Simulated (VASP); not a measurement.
# Nb2AsC under strain

Aim: follow the pressure of Nb2AsC through compression, expansion and shear. All runs use LDA. Left out of this account: 1 further run (self-consistent run: a reference on another mesh). The start is a computed cell from the Materials Project.

Main program and level: VASP 6.6.1; LDA; plane waves and PAW (Nb_sv, As, C).

### Step 1. The structure

Symmetry: P6_3/mmc, No. 194, hexagonal system. Conventional cell: a = 3.357 Å, b = 3.357 Å, c = 11.932 Å, α = 90.00°, β = 90.00°, γ = 120.00°. Nb has 3 C at 2.24 Å and 3 As at 2.68 Å nearest. Nearest to As lie 6 Nb at 2.68 Å. Nearest to C lie 6 Nb at 2.24 Å. Farther neighbours are not listed.

### Step 2. Bands, cell as listed

The mesh alone shows little of the dispersion and can miss band extrema, so KPOINTS_OPT adds a path through the symmetry points after the self-consistent cycle. LDA, the lowest rung, knows the local density alone.

INCAR reads:

```
SYSTEM = Nb2AsC
PREC = Accurate
ENCUT = 520
EDIFF = 1E-06
NELM = 100
ISMEAR = -1
SIGMA = 0.05
LREAL = .FALSE.
ALGO = Normal
GGA = CA
NBANDS = 55
LASPH = .TRUE.
LORBIT = 11
LWAVE = .FALSE.
LCHARG = .FALSE.
KPAR = 8
```

POSCAR reads:

```
Nb2AsC
1.0
    3.3572416771      0.0000000000      0.0000000000
   -1.6786208385      2.9074565790      0.0000000000
    0.0000000000      0.0000000000     11.9319563700
Nb As C
4 2 2
Direct
    0.3333333300      0.6666666700      0.4053338400
    0.6666666700      0.3333333300      0.9053338400
    0.6666666700      0.3333333300      0.5946661600
    0.3333333300      0.6666666700      0.0946661600
    0.6666666700      0.3333333300      0.2500000000
    0.3333333300      0.6666666700      0.7500000000
    0.0000000000      0.0000000000      0.5000000000
    0.0000000000      0.0000000000      0.0000000000
```

KPOINTS reads:

```
Automatic mesh
0
Gamma
10 10 3
0 0 0
```

KPOINTS_OPT reads:

```
Line mode
12
Line-mode
Reciprocal
  0.00000000   0.00000000   0.00000000 GAMMA
  0.50000000   0.00000000   0.00000000 M

  0.50000000   0.00000000   0.00000000 M
  0.33333333   0.33333333   0.00000000 K

  0.33333333   0.33333333   0.00000000 K
  0.00000000   0.00000000   0.00000000 GAMMA

  0.00000000   0.00000000   0.00000000 GAMMA
  0.00000000   0.00000000   0.50000000 A

  0.00000000   0.00000000   0.50000000 A
  0.50000000   0.00000000   0.50000000 L

  0.50000000   0.00000000   0.50000000 L
  0.33333333   0.33333333   0.50000000 H

  0.33333333   0.33333333   0.50000000 H
  0.00000000   0.00000000   0.50000000 A

  0.50000000   0.00000000   0.50000000 L
  0.50000000   0.00000000   0.00000000 M

  0.33333333   0.33333333   0.00000000 K
  0.33333333   0.33333333   0.50000000 H
```

Potentials, in the order of the species: Nb_sv, As and C (LDA family, release 64).

On the command line:

```
$ mpirun -np 8 vasp_std
```

What it wrote:

```text
[banner, memory and clock lines left out]
running    8 mpi-ranks, on    1 nodes
 distrk:  each k-point on    1 cores,    8 groups
 distr:  one band on    1 cores,    1 groups

 POSCAR found type information on POSCAR NbAsC
 POSCAR found :  3 types and       8 ions
|                                                                             |
|           W    W    AA    RRRRR   N    N  II  N    N   GGGG   !!!           |
|           W    W   A  A   R    R  NN   N  II  NN   N  G    G  !!!           |
|           W    W  A    A  R    R  N N  N  II  N N  N  G       !!!           |
|           W WW W  AAAAAA  RRRRR   N  N N  II  N  N N  G  GGG   !            |
|           WW  WW  A    A  R   R   N   NN  II  N   NN  G    G                |
|           W    W  A    A  R    R  N    N  II  N    N   GGGG   !!!           |
|                                                                             |
|     For optimal performance we recommend to set                             |
|       NCORE = 2 up to number-of-cores-per-socket                            |
|     NCORE specifies how many cores store one orbital (NPAR=cpu/NCORE).      |
|     This setting can greatly improve the performance of VASP for DFT.       |
|     The default, NCORE=1 might be grossly inefficient on modern             |
|     multi-core architectures or massively parallel machines. Do your        |
|     Unfortunately you need to use the default for GW and RPA                |
|     calculations (for HF NCORE is supported but not extensively tested      |
|     yet).                                                                   |
|                                                                             |

 LDA part: xc-table for (Slater(with rela. corr.)+CA(PZ))
 , standard interpolation
 POSCAR, INCAR and KPOINTS ok, starting setup
 FFT: planning ... GRIDC
 FFT: planning ... GRID_SOFT
 FFT: planning ... GRID
 WAVECAR not read
 entering main loop
       N       E                     dE             d eps       ncg     rms          rms(c)
DAV:   1     0.793915195921E+03    0.79392E+03   -0.35334E+04  3088   0.130E+03
DAV:   2    -0.208387842148E+02   -0.81475E+03   -0.78004E+03  3915   0.539E+02
DAV:   3    -0.874114957991E+02   -0.66573E+02   -0.65053E+02  5320   0.129E+02
DAV:   4    -0.911936767953E+02   -0.37822E+01   -0.37474E+01  5304   0.295E+01
DAV:   5    -0.914152917807E+02   -0.22161E+00   -0.22147E+00  5512   0.729E+00    0.207E+01
DAV:   6    -0.821180503285E+02    0.92972E+01   -0.28633E+01  5040   0.278E+01    0.589E+00
DAV:   7    -0.819163717231E+02    0.20168E+00   -0.28796E+00  4736   0.832E+00    0.387E+00
DAV:   8    -0.818701389942E+02    0.46233E-01   -0.70333E-01  4024   0.276E+00    0.101E+00
DAV:   9    -0.818614727829E+02    0.86662E-02   -0.96477E-02  5552   0.144E+00    0.575E-01
DAV:  10    -0.818618037650E+02   -0.33098E-03   -0.11605E-02  4392   0.675E-01    0.187E-01
DAV:  11    -0.818614805202E+02    0.32324E-03   -0.17735E-03  4608   0.235E-01    0.574E-02
DAV:  12    -0.818614781990E+02    0.23212E-05   -0.14166E-04  5376   0.691E-02    0.291E-02
DAV:  13    -0.818614787101E+02   -0.51117E-06   -0.21876E-05  4248   0.267E-02    0.589E-03
DAV:  14    -0.818614784444E+02    0.26570E-06   -0.26923E-06  2968   0.134E-02
   1 F= -.81861478E+02 E0= -.81845495E+02  d E =-.319672E-01
 Start KPOINTS_OPT (optional k-point list driver)
k-point batch [1-28\108]
       N       E                     dE             ncg
DAV:   1     0.708031315353E+04   -0.49815E+05     3096
DAV:   2    -0.160094371542E+05   -0.23090E+05     3702
DAV:   3    -0.179647756147E+05   -0.19553E+04     5224
DAV:   4    -0.180986712079E+05   -0.13390E+03     5328
DAV:   5    -0.181056757950E+05   -0.70046E+01     5520
DAV:   6    -0.181058008037E+05   -0.12501E+00     5552
DAV:   7    -0.181058040173E+05   -0.32136E-02     5360
DAV:   8    -0.181058041036E+05   -0.86291E-04     4881
DAV:   9    -0.181058041073E+05   -0.36385E-05     3488
DAV:  10    -0.181058041075E+05   -0.25534E-06     2801
[...]
k-point batch [85-108\108]
       N       E                     dE             ncg
DAV:   1     0.661662301113E+04   -0.57462E+05     2648
DAV:   2    -0.128267922944E+05   -0.19443E+05     3231
DAV:   3    -0.144493128299E+05   -0.16225E+04     4432
DAV:   4    -0.145627381251E+05   -0.11343E+03     4544
DAV:   5    -0.145685047022E+05   -0.57666E+01     4752
DAV:   6    -0.145686041659E+05   -0.99464E-01     4712
DAV:   7    -0.145686085292E+05   -0.43633E-02     4632
DAV:   8    -0.145686086429E+05   -0.11368E-03     4152
DAV:   9    -0.145686086466E+05   -0.37633E-05     2984
DAV:  10    -0.145686086470E+05   -0.39103E-06     2400
```

It took 1.7 min on 8 MPI ranks of Intel Xeon 6975P-C (Granite Rapids), shared host; peak memory 3.3 GiB; 14 min of CPU time.

Lines that name or quote the potential files are left out of all logs, and their timing lines are given in words.

From OUTCAR (step 2):

```text
ion  position               nearest neighbor table
   1  0.333  0.667  0.405-   7 2.24   7 2.24   7 2.24   5 2.68   5 2.68   5 2.68   3 2.98   3 2.98
                             3 2.98
   2  0.667  0.333  0.905-   8 2.24   8 2.24   8 2.24   6 2.68   6 2.68   6 2.68   4 2.98   4 2.98
                             4 2.98
   3  0.667  0.333  0.595-   7 2.24   7 2.24   7 2.24   6 2.68   6 2.68   6 2.68   1 2.98   1 2.98
                             1 2.98
   4  0.333  0.667  0.095-   8 2.24   8 2.24   8 2.24   5 2.68   5 2.68   5 2.68   2 2.98   2 2.98
                             2 2.98
   5  0.667  0.333  0.250-   1 2.68   4 2.68   1 2.68   4 2.68   1 2.68   4 2.68
   6  0.333  0.667  0.750-   2 2.68   3 2.68   2 2.68   3 2.68   2 2.68   3 2.68
   7  0.000  0.000  0.500-   1 2.24   3 2.24   1 2.24   3 2.24   3 2.24   1 2.24
   8  0.000  0.000  0.000-   2 2.24   4 2.24   4 2.24   2 2.24   2 2.24   4 2.24

  LATTYP: Found a hexagonal cell.
 ALAT       =     3.3572416771
 C/A-ratio  =     3.5540951524

 Subroutine GETGRP returns: Found 24 space group operations
 (whereof 12 operations were pure point group operations)

The static configuration has the point symmetry D_3d.
 The point group associated with its full space group is D_6h.

 Found     28 irreducible k-points:

   k-points           NKPTS =     28   k-points in BZ     NKDIM =     28   number of bands    NBANDS=     55

   dimension x,y,z NGX =    28 NGY =   28 NGZ =   90
   dimension x,y,z NGXF=    56 NGYF=   56 NGZF=  180

   ENCUT  =  520.0 eV  38.22 Ry    6.18 a.u.   6.24  6.24 22.19*2*pi/ulx,y,z

   NELECT =      70.0000    total number of electrons

 k-points in reciprocal lattice and weights: Automatic mesh
   0.00000000  0.00000000  0.00000000       0.003
   0.10000000 -0.00000000  0.00000000       0.020
   0.20000000 -0.00000000  0.00000000       0.020
   0.30000000  0.00000000  0.00000000       0.020
   0.40000000 -0.00000000  0.00000000       0.020
   0.50000000 -0.00000000  0.00000000       0.010
   0.10000000  0.10000000  0.00000000       0.020
   0.20000000  0.10000000  0.00000000       0.040
   0.30000000  0.10000000  0.00000000       0.040
[...]
0.40000000  0.20000000  0.33333333       0.040
   0.30000000  0.30000000  0.33333333       0.040

 average (electrostatic) potential at core
       1 -78.3730       2 -78.3730       3 -78.3730       4 -78.3730       5 -47.3929
       6 -47.3929       7 -48.6697       8 -48.6697

 E-fermi :  10.6877

 k-point     1 :       0.0000    0.0000    0.0000
  band No.  band energies     occupation
    ...
     31       9.5353      2.00000
     32       9.5353      2.00000
     33       9.5423      2.00000
     34       9.5423      2.00000
     35       9.7472      2.00000
     36      10.9148      0.02107
     37      10.9835      0.00537
     38      10.9835      0.00537
     39      11.6577      0.00000
     40      11.6577      0.00000
    ...

 k-point     2 :       0.1000   -0.0000    0.0000
  band No.  band energies     occupation
    ...
     31       9.2231      2.00000
     32       9.2338      2.00000
     33       9.3055      2.00000
     34       9.5057      2.00000
     35       9.6620      2.00000
     36      10.8957      0.03071
     37      10.9470      0.01111
     38      11.2201      0.00005
     39      11.4938      0.00000
     40      11.5326      0.00000
    ...

 k-point     3 :       0.2000   -0.0000    0.0000
  band No.  band energies     occupation
    ...
     31       8.7100      2.00000
     32       8.7714      2.00000
     33       8.8779      2.00000
     34       9.5419      2.00000
     35       9.9806      2.00000
     36      11.0323      0.00203
     37      11.1208      0.00035
     38      11.2688      0.00002
     39      11.5056      0.00000
     40      11.6479      0.00000
    ...

  Total       -8.5490514     -8.5490514     -7.6870684     -0.0000000      0.0000000      0.0000000
  in kB     -117.6037072   -117.6037072   -105.7459709     -0.0000000      0.0000000      0.0000000
  external PRESSURE =    -113.6511284 kB  Pullay stress =       0.0000000 kB

  energy-cutoff  :      520.00
  volume of cell :      116.47
      direct lattice vectors                 reciprocal lattice vectors
     3.357241677  0.000000000  0.000000000     0.297863573  0.171971614  0.000000000
    -1.678620839  2.907456579  0.000000000     0.000000000  0.343943228  0.000000000
     0.000000000  0.000000000 11.931956370     0.000000000  0.000000000  0.083808553

 POSITION                                       TOTAL-FORCE (eV/Angst)
 -----------------------------------------------------------------------------------
     -0.00000      1.93830      4.83643         0.000000      0.000000      0.367041
      1.67862      0.96915     10.80240        -0.000000     -0.000000      0.367041
      1.67862      0.96915      7.09553        -0.000000     -0.000000     -0.367041
     -0.00000      1.93830      1.12955         0.000000      0.000000     -0.367041
      1.67862      0.96915      2.98299         0.000000     -0.000000      0.000000
     -0.00000      1.93830      8.94897         0.000000      0.000000      0.000000
      0.00000      0.00000      5.96598         0.000000     -0.000000      0.000000
      0.00000      0.00000      0.00000         0.000000     -0.000000      0.000000
 -----------------------------------------------------------------------------------
    total drift:                               -0.000023      0.000013     -0.000001

  FREE ENERGIE OF THE ION-ELECTRON SYSTEM (eV)
  ---------------------------------------------------
  free  energy   TOTEN  =       -81.8614784444 eV

  energy  without entropy=      -81.8295112861  energy(sigma->0) =      -81.84549487

 total charge
# of ion       s       p       d       tot
------------------------------------------
    1        2.157   6.035   2.478  10.671
    2        2.157   6.035   2.478  10.671
    3        2.157   6.035   2.478  10.671
    4        2.157   6.035   2.478  10.671
    5        1.216   1.633   0.057   2.906
    6        1.216   1.633   0.057   2.906
    7        0.865   1.495   0.000   2.360
    8        0.865   1.495   0.000   2.360
--------------------------------------------------
tot         12.790  30.397  10.027  53.214

[... 3 further parts left out ...]
```

Spin-orbit coupling is off here; it would split degenerate levels. At this level the cell is under a tension of 11.4 GPa, so at these settings it is away from equilibrium.

This step gave:

```
SCF cycles              : 14
electrons               : 70
bands                   : 55
irreducible k-points    : 28
symmetry operations     : 24
free energy (TOTEN)     : -81.8615 eV
energy at zero smearing : -81.8455 eV
Fermi energy            : 10.69 eV
pressure                : -11.37 GPa
metallic                : yes
```

The electronic bands at the labelled points (eV, zero at the Fermi level; # counts the bands kept):

| point | #12 | #13 | #14 | #15 | #16 | #17 | #18 | #19 |
| --- | --- | --- | --- | --- | --- | --- | --- | --- |
| Γ | -1.15 | -1.15 | -1.15 | -0.94 | 0.23 | 0.30 | 0.30 | 0.97 |
| 0.45 of the way | -2.02 | -1.99 | -1.10 | -0.59 | 0.44 | 0.56 | 0.58 | 0.84 |
| M | -2.78 | -2.02 | -0.89 | 1.18 | 1.28 | 1.31 | 1.59 | 1.59 |
| 0.45 of the way | -2.75 | -2.30 | -1.19 | 0.47 | 0.68 | 1.06 | 1.37 | 1.50 |
| K | -3.36 | -1.71 | -0.40 | -0.40 | 0.20 | 0.56 | 0.56 | 1.25 |
| 0.45 of the way | -2.60 | -1.59 | -1.51 | -1.04 | -0.12 | 1.01 | 1.33 | 1.59 |
| Γ | -1.15 | -1.15 | -1.15 | -0.94 | 0.23 | 0.30 | 0.30 | 0.97 |
| 0.45 of the way | -1.19 | -1.07 | -1.07 | -0.69 | -0.12 | -0.12 | 0.11 | 1.30 |
| A | -1.30 | -0.72 | -0.72 | -0.72 | -0.72 | -0.23 | -0.23 | 1.56 |
| 0.45 of the way | -2.05 | -1.65 | -1.65 | -0.11 | -0.11 | 0.49 | 0.49 | 1.51 |
| L | -2.97 | -1.51 | -1.51 | 1.27 | 1.27 | 1.50 | 1.50 | 1.93 |
| 0.55 of the way | -3.30 | -1.53 | -1.53 | 0.07 | 0.07 | 1.32 | 1.32 | 1.96 |
| H | -3.54 | -0.95 | -0.95 | -0.44 | -0.44 | 0.59 | 0.59 | 1.89 |
| 0.55 of the way | -2.43 | -1.75 | -1.75 | -0.17 | -0.17 | 0.78 | 0.78 | 1.10 |
| A | -1.30 | -0.72 | -0.72 | -0.72 | -0.72 | -0.23 | -0.23 | 1.56 |
| jump to L | -2.97 | -1.51 | -1.51 | 1.27 | 1.27 | 1.50 | 1.50 | 1.93 |
| 0.55 of the way | -2.83 | -1.90 | -1.07 | 1.22 | 1.30 | 1.35 | 1.60 | 1.64 |
| M | -2.78 | -2.02 | -0.89 | 1.18 | 1.28 | 1.31 | 1.59 | 1.59 |
| jump to K | -3.36 | -1.71 | -0.40 | -0.40 | 0.20 | 0.56 | 0.56 | 1.25 |
| 0.45 of the way | -3.43 | -1.53 | -0.42 | -0.42 | -0.21 | 0.57 | 0.57 | 1.70 |
| H | -3.54 | -0.95 | -0.95 | -0.44 | -0.44 | 0.59 | 0.59 | 1.89 |

Of the projections kept (Nb, As, C), the largest for each band there; the rest of the weight can lie on other orbitals:

| point | #12 | #13 | #14 | #15 | #16 | #17 | #18 | #19 |
| --- | --- | --- | --- | --- | --- | --- | --- | --- |
| Γ | Nb 1.00 | Nb 0.85 | Nb 0.85 | Nb 0.96 | Nb 0.98 | Nb 0.98 | Nb 0.98 | As 0.47 |
| M | Nb 0.91 | As 0.51 | As 0.59 | Nb 0.97 | Nb 0.77 | Nb 0.95 | Nb 0.95 | Nb 0.93 |
| K | Nb 0.50 | Nb 0.97 | Nb 0.83 | Nb 0.83 | Nb 0.91 | Nb 0.81 | Nb 0.81 | Nb 0.84 |
| Γ | Nb 1.00 | Nb 0.85 | Nb 0.85 | Nb 0.96 | Nb 0.98 | Nb 0.98 | Nb 0.98 | As 0.47 |
| A | Nb 0.96 | Nb 0.75 | Nb 0.75 | Nb 0.75 | Nb 0.75 | Nb 0.92 | Nb 0.92 | Nb 0.97 |
| L | Nb 0.82 | As 0.50 | As 0.50 | Nb 0.95 | Nb 0.95 | Nb 0.91 | Nb 0.91 | Nb 0.69 |

Force by atom:

| atom | x (eV/Å) | y (eV/Å) | z (eV/Å) | size |
| --- | --- | --- | --- | --- |
| Nb1 | 0.000 | 0.000 | 0.367 | 0.367 |
| Nb2 | 0.000 | 0.000 | 0.367 | 0.367 |
| Nb3 | 0.000 | 0.000 | -0.367 | 0.367 |
| Nb4 | 0.000 | 0.000 | -0.367 | 0.367 |
| As5 | 0.000 | 0.000 | 0.000 | 0.000 |
| As6 | 0.000 | 0.000 | 0.000 | 0.000 |
| C7 | 0.000 | 0.000 | 0.000 | 0.000 |
| C8 | 0.000 | 0.000 | 0.000 | 0.000 |

There is no gap at this level.

[end of part 1 of 5]

[Lines on the potential files, build, host, timing and source positions are cut from VASP's logs without a mark.]

[Logs are printed without paths, hosts, clocks, repeated set-up lines and the standing remarks that a program may print on its own settings, such as how far it seeks lower states.]

[Hosts, paths, dates, database ids (printed as entryN), source tags and the programs' standing remarks are cut or masked in the printed files.]

[A measured line is paired with the nearest computed mode of its activity, which favours agreement.]

[In band tables of VASP the shares of atoms and orbitals are scaled to a sum of 1 inside the atoms' spheres.]
